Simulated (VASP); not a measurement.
An input for the unnamed code (written as the equivalent of a VASP run, and not itself run):

Unnamed-code input:
```yaml
crystal:
  lattice:
    - [1.6232297, 0.9371726, 5.7348098]
    - [-1.6232297, 0.9371726, 5.7348098]
    - [0.0000000, -1.8743441, 5.7348098]
  atoms:
    - { symbol: Sc, position: [0.5000000, 0.5000000, 0.5000000] }
    - { symbol: Cu, position: [1.0000000, 1.0000000, 1.0000000] }
    - { symbol: O, position: [0.8928147, 0.8928147, 0.8928147] }
    - { symbol: O, position: [0.1071853, 0.1071853, 0.1071853] }
kpoints:
  mp_grid: { grid: [7, 7, 7] }
hamiltonian:
  xc: pbe
  pseudopotentials: { kind: paw }
scf:
  occupations: { method: gaussian, width: 0.05 }
  max_iter: 100
output: { forces: true, stress: true, eigenvalues: true }
```

**Question.** Write the VASP files for the same calculation (PBE).

**Answer.** One answer among several that fit: 
**KPOINTS**
```
Automatic mesh
0
Gamma
7 7 7
0 0 0
```

File POSCAR:
```
ScCuO2
1
    1.6232297353     0.9371725509     5.7348098290
   -1.6232297353     0.9371725509     5.7348098290
   -0.0000000000    -1.8743440867     5.7348098276
Sc Cu O
1 1 2
Direct
  0.5000000000   0.5000000000   0.5000000000
  1.0000000000   1.0000000000   1.0000000000
  0.8928147443   0.8928147443   0.8928147443
  0.1071852557   0.1071852557   0.1071852557
```

INCAR:
```
SYSTEM = ScCuO2
PREC = Accurate; ENCUT = 500; LREAL = .FALSE.
LASPH = .TRUE.
EDIFF = 1E-6; NELM = 100; ALGO = Normal
LMAXMIX = 4
ISMEAR = 0; SIGMA = 0.05
GGA = PE
LWAVE = .FALSE.; LCHARG = .TRUE.
```

POTCAR, in this order: Sc_sv Cu O (PBE.64 set). Program: vasp_std.

What does not carry over: each code has its own PAW files, so the cut-off isn't converted (ENCUT is set for VASP's; basis.ecutwfc is left out, and the unnamed code then takes the one that its files recommend); the unnamed code stops its SCF on the density residual and VASP on the energy change (EDIFF).

The structure comes from a computed database's ScCuO2 entry (R-3m); how it stands against other phases isn't given here. It was relaxed first.
